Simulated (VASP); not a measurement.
The system is InSbO2.

```
CELL_PARAMETERS angstrom
3.71106 -3.63678 0.00000
3.71106 3.63678 0.00000
-3.62173 0.00000 4.79503
ATOMIC_POSITIONS crystal
In 0.37260 0.62740 0.25000
In 0.62740 0.37260 0.75000
Sb 0.11969 0.88031 0.75000
Sb 0.88031 0.11969 0.25000
O 0.13289 0.29523 0.74691
O 0.70477 0.86711 0.75309
O 0.29523 0.13289 0.24691
O 0.86711 0.70477 0.25309
```

The cell was built by a generator and needn't be a form met in nature.

```yaml
Program: VASP 6.6.1
Task: relaxation of cell and atoms
Functional: PBE
Potentials_or_basis: VASP PAW PBE potentials, release 64 (In_d, Sb, O)
Cutoff: 520 eV
k_mesh: 3 × 3 × 3
Occupations: gaussian, width 0.15 eV
Spin: no spin polarisation
```

At the start: pressure 3.0 GPa; volume 16.18 Å³/atom.

Problem. How do energy, volume and symmetry change on relaxing?

Solution. Over 19 steps the energy falls by 212.4 meV/atom and the volume is 19.24 Å³/atom (+18.9 %); space group C2/c (No. 15, to 0.05 Å).

The path:
```tsv
step	energy change (eV)	largest force (eV/Å)	pressure (GPa)	volume (Å³)
1	0.0000	1.2306	3.04	129.43
2	-0.4402	1.1491	0.94	135.26
3	-0.8511	0.4682	0.24	145.13
4	-0.8709	0.4014	0.82	148.26
5	-1.2292	0.3116	-1.48	156.71
6	-1.3996	0.2180	-2.88	164.67
7	-1.5100	1.5992	2.93	155.89
8	-1.5767	0.9587	0.65	159.09
9	-1.5658	0.7803	-2.17	158.76
10	-1.6235	0.3420	-0.79	158.96
11	-1.6631	0.1917	-0.29	156.02
12	-1.6631	0.1528	0.46	152.83
13	-1.6688	0.1424	0.14	154.32
14	-1.6813	0.1180	0.02	154.22
15	-1.6861	0.1882	-0.17	154.12
16	-1.6939	0.1210	0.51	153.37
17	-1.6939	0.1386	0.67	153.30
18	-1.6980	0.0818	0.32	153.71
19	-1.6989	0.0676	0.05	153.95
```

Final structure:
```
CELL_PARAMETERS angstrom
4.06052 -4.03765 0.30690
4.06052 4.03765 0.30690
-3.53560 0.00000 4.42768
ATOMIC_POSITIONS crystal
In 0.38266 0.61734 0.25000
In 0.61734 0.38266 0.75000
Sb 0.10417 0.89583 0.75000
Sb 0.89583 0.10417 0.25000
O 0.12676 0.22838 0.71294
O 0.77162 0.87324 0.78706
O 0.22838 0.12676 0.21294
O 0.87324 0.77162 0.28706
```

Caveat: the k mesh is coarse (spacing up to 0.46 Å⁻¹), so the values aren't converged; the volume moved by over 15 % at a fixed basis, so the end points are rough; the relaxation stopped at a loose force limit of 0.08 eV/Å, so its end isn't a converged minimum.

Cost: the PBE cell relaxation behind this (8 atoms in its input) took 4.5 min on one MPI rank of Intel Xeon Platinum 8488C (Sapphire Rapids). Command: `mpirun -np 1 vasp_std > vasp.out`. The host was shared with other jobs.
